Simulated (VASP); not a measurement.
Here is a VASP 6.6.1 calculation.

File INCAR:

```
SYSTEM = Zr4Si3B
PREC = Accurate
ENCUT = 520
EDIFF = 1E-7
ISMEAR = -1
SIGMA = 0.1792
LREAL = Auto
LASPH = .True.
NELM = 100
ALGO = Normal
ISIF = 2
LWAVE = .False.
LCHARG = .False.
GGA = PE
NBANDS = 77
ISYM = 0
```

Contents of KPOINTS:

```
Automatic mesh
0
Gamma
  1 1 1
  0.25 0.25 0.25
```

POSCAR

```
Zr4Si3B
1.0
    6.6097110000      0.1103130000     -0.2811180000
    0.1103130000      6.5904890000     -0.0948210000
   -0.2811180000     -0.0948210000      6.6059640000
Zr Si B
8 6 2
Direct
    0.2551907504      0.5048556683      0.7971608130
    0.9524618106      0.9091859745      0.5999734607
    0.5455525950      0.2303071123      0.3722702099
    0.5079454530      0.1785800686      0.8964255256
    0.6389228918      0.5780499388      0.2106734155
    0.9176690737      0.8551161767      1.0050683391
    0.7503974838      0.4718508122      0.6869278436
    0.1230382965      0.1734282829      0.3948483405
    0.0933475589      0.5049284509      0.1671133085
    0.8226389361      0.2666742318      0.1105594777
    0.0542950697      0.1966937984      0.8839156593
    0.4360087689      0.8094058818      0.5037491255
    0.3281799697      0.8719301525      0.1362630171
    0.5502582284      0.7854860488      0.9008110043
    0.3086596905      0.4585393382      0.3957313351
    0.2858024640      0.9227667728      0.7826957406
```

Potentials or basis: VASP PAW PBE potentials, release 64 (Zr_sv, Si, B).

The run is started by

```console
$ cat potpaw_PBE.64/Zr_sv/POTCAR potpaw_PBE.64/Si/POTCAR potpaw_PBE.64/B/POTCAR > POTCAR
$ mpirun -np 1 vasp_std > vasp.out
```

Question: Predict the pressure.

Answer: 6.9 GPa.

Question: Estimate the largest force.

Answer: 4.289 eV/Å.

Stress tensor (GPa, compression positive):
```
 7.72  4.24  0.98
 4.24  9.13 -3.97
 0.98 -3.97  3.86
```

Caveat: the k points lie up to 0.95 Å⁻¹ apart; the atoms stand as in a frame of molecular dynamics.

Cost: the PBE single point behind this (16 atoms in its input) needed 1.7 min on one MPI rank of AMD EPYC 7R43 (Zen 3). The host was shared, so the time is rough.
